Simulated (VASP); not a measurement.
A convergence study with VASP on HfO2 (fluorite): a few settings are varied, all else stays as given below, so the limit is that of these other settings. The cell's lengths are 1 % over those of the tabulated start and one atom is moved, so it is off equilibrium.

```yaml
crystal:
  lattice:
    - [0.00000, 2.56540, 2.56540]
    - [2.56540, 0.00000, 2.56540]
    - [2.56540, 2.56540, 0.00000]
  atoms:
    - { symbol: Hf, position: [0.00000, 0.00000, 0.00000] }
    - { symbol: O, position: [0.25000, 0.25000, 0.25000] }
    - { symbol: O, position: [0.73819, 0.76181, 0.76181] }
```

All values below come from PBE GGA, VASP's PBE PAW potentials (set 64) (plane waves; VASP 6.6.1). The last row used: ADDGRID = .TRUE., 600 eV cut-off, 8×8×8 Γ-centred mesh, Gaussian smearing of 0.050 eV, potentials Hf_pv O.

Gaps are read on the run's mesh, which can miss a band edge.

| setting | E (eV/atom) | pressure (GPa) | largest force (eV/Å) | gap on the mesh (eV) | plane waves |
|---|---|---|---|---|---|
| ADDGRID = unset, ENCUT = 300, PREC = Low | -10.1803 | -52.36 | 0.603 | 3.794 | 415 |
| ADDGRID = unset, ENCUT = 300, PREC = Normal | -10.1800 | -52.38 | 0.607 | 3.794 | 415 |
| ADDGRID = .TRUE., ENCUT = 300, PREC = Normal | -10.1800 | -52.38 | 0.608 | 3.794 | 415 |
| ADDGRID = unset, ENCUT = 300, PREC = Accurate | -10.1779 | -52.28 | 0.607 | 3.792 | 415 |
| ADDGRID = .TRUE., ENCUT = 300, PREC = Accurate | -10.1779 | -52.28 | 0.607 | 3.792 | 415 |
| ADDGRID = unset, ENCUT = 400, PREC = Low | -10.0816 | -13.55 | 0.571 | 3.708 | 636 |
| ADDGRID = unset, ENCUT = 400, PREC = Normal | -10.0812 | -13.57 | 0.575 | 3.708 | 636 |
| ADDGRID = .TRUE., ENCUT = 400, PREC = Normal | -10.0812 | -13.57 | 0.576 | 3.708 | 636 |
| ADDGRID = unset, ENCUT = 400, PREC = Accurate | -10.0795 | -13.68 | 0.576 | 3.708 | 636 |
| ADDGRID = .TRUE., ENCUT = 400, PREC = Accurate | -10.0795 | -13.68 | 0.576 | 3.708 | 636 |
| ADDGRID = unset, ENCUT = 500, PREC = Low | -10.0682 | -7.82 | 0.576 | 3.697 | 877 |
| ADDGRID = unset, ENCUT = 500, PREC = Normal | -10.0677 | -7.84 | 0.581 | 3.696 | 877 |
| ADDGRID = .TRUE., ENCUT = 500, PREC = Normal | -10.0677 | -7.84 | 0.581 | 3.696 | 877 |
| ADDGRID = unset, ENCUT = 500, PREC = Accurate | -10.0676 | -7.86 | 0.581 | 3.696 | 877 |
| ADDGRID = .TRUE., ENCUT = 500, PREC = Accurate | -10.0676 | -7.86 | 0.581 | 3.696 | 877 |
| ADDGRID = unset, ENCUT = 600, PREC = Low | -10.0698 | -7.99 | 0.575 | 3.698 | 1158 |
| ADDGRID = unset, ENCUT = 600, PREC = Normal | -10.0693 | -8.01 | 0.581 | 3.698 | 1158 |
| ADDGRID = .TRUE., ENCUT = 600, PREC = Normal | -10.0693 | -8.01 | 0.580 | 3.698 | 1158 |
| ADDGRID = unset, ENCUT = 600, PREC = Accurate | -10.0693 | -8.01 | 0.580 | 3.698 | 1158 |
| ADDGRID = .TRUE., ENCUT = 600, PREC = Accurate | -10.0693 | -8.01 | 0.580 | 3.698 | 1158 |

Left out are rungs that failed or repeat a setting and relaxations that didn't move; long series are thinned to 24 rows.

The compound is HfO2 in the fluorite structure, the high-temperature cubic form, which is unstable at 0 K; the monoclinic form is the stable one. The cell was not relaxed at this level, it is distorted from the ideal structure.
